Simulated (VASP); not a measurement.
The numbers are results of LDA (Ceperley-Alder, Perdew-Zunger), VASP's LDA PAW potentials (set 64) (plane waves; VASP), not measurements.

VASP ran on this input.

### POSCAR
```
SrTe
1
    0.0000000000     3.2673162295     3.2673162295
    3.2673162295     0.0000000000     3.2673162295
    3.2673162295     3.2673162295     0.0000000000
Sr Te
1 1
Direct
  0.0000000000   0.0000000000   0.0000000000
  0.5000000000   0.5000000000   0.5000000000
```

### INCAR
```
ISMEAR = 0
LASPH = .True.
LREAL = .False.   ! projection in real space or not
LWAVE = .False.
IBRION = 2
ALGO = Normal
ENCUT = 500   ! plane-wave cut-off (eV)
PREC = Accurate
NSW = 40   ! most ionic steps
EDIFFG = -0.02
NELM = 100
LCHARG = .False.
EDIFF = 1E-6
SYSTEM = SrTe
SIGMA = 0.05   ! width (eV)
ISIF = 3
LMAXMIX = 4
```

File KPOINTS:
```
Automatic mesh
0
Gamma
7 7 7
0 0 0
```

POTCAR, in this order: Sr_sv Te (LDA.64 set). Program: vasp_std.

Output of the run:

### OSZICAR
```
       N       E                     dE             d eps       ncg     rms          rms(c)
DAV:   1     0.731935891758E+02    0.73194E+02   -0.70731E+03   480   0.114E+03
DAV:   2    -0.460573666612E+01   -0.77799E+02   -0.73572E+02   584   0.207E+02
DAV:   3    -0.911828796544E+01   -0.45126E+01   -0.44843E+01   652   0.463E+01
DAV:   4    -0.939804419685E+01   -0.27976E+00   -0.27964E+00   780   0.100E+01
DAV:   5    -0.940049944893E+01   -0.24553E-02   -0.24550E-02   620   0.110E+00    0.175E+01
DAV:   6    -0.928102660864E+01    0.11947E+00   -0.18810E-01   592   0.259E+00    0.105E+01
DAV:   7    -0.926251032018E+01    0.18516E-01   -0.19120E-01   680   0.298E+00    0.795E-01
DAV:   8    -0.925904262620E+01    0.34677E-02   -0.26586E-02   588   0.838E-01    0.263E-01
DAV:   9    -0.925916843754E+01   -0.12581E-03   -0.90639E-04   608   0.235E-01    0.798E-02
DAV:  10    -0.925919121464E+01   -0.22777E-04   -0.61546E-05   748   0.520E-02    0.232E-02
DAV:  11    -0.925919379032E+01   -0.25757E-05   -0.33859E-06   616   0.152E-02    0.115E-02
DAV:  12    -0.925919380300E+01   -0.12679E-07   -0.28436E-07   400   0.365E-03
   1 F= -.92591938E+01 E0= -.92591938E+01  d E =-.925919E+01
```

**OUTCAR**
```
------------------------ aborting loop because EDIFF is reached ----------------------------------------
  FORCE on cell =-STRESS in cart. coord.  units (eV):
  Direction    XX          YY          ZZ          XY          YZ          ZX
  --------------------------------------------------------------------------------------
  Total        0.0075782      0.0075782      0.0075782      0.0000000      0.0000000     -0.0000000
  in kB        0.1740493      0.1740493      0.1740493      0.0000000      0.0000000     -0.0000000
  external PRESSURE =       0.1740493 kB  Pullay stress =       0.0000000 kB
  volume of cell :       69.76
      direct lattice vectors                 reciprocal lattice vectors
     0.000000000  3.267316230  3.267316230    -0.153030795  0.153030795  0.153030795
     3.267316230  0.000000000  3.267316230     0.153030795 -0.153030795  0.153030795
     3.267316230  3.267316230  0.000000000     0.153030795  0.153030795 -0.153030795
 POSITION                                       TOTAL-FORCE (eV/Angst)
 -----------------------------------------------------------------------------------
      0.00000      0.00000      0.00000         0.000000     -0.000000     -0.000000
      3.26732      3.26732      3.26732        -0.000000      0.000000      0.000000
 -----------------------------------------------------------------------------------
    total drift:                                0.000000      0.000000      0.000000
  FREE ENERGIE OF THE ION-ELECTRON SYSTEM (eV)
  ---------------------------------------------------
  free  energy   TOTEN  =        -9.2591938030 eV

  energy  without entropy=       -9.2591938030  energy(sigma->0) =       -9.25919380

 reached required accuracy - stopping structural energy minimisation
```
(Selected blocks of OUTCAR.)

The compound is SrTe in the rock salt structure. It was relaxed first, which changed the volume by -6 %.
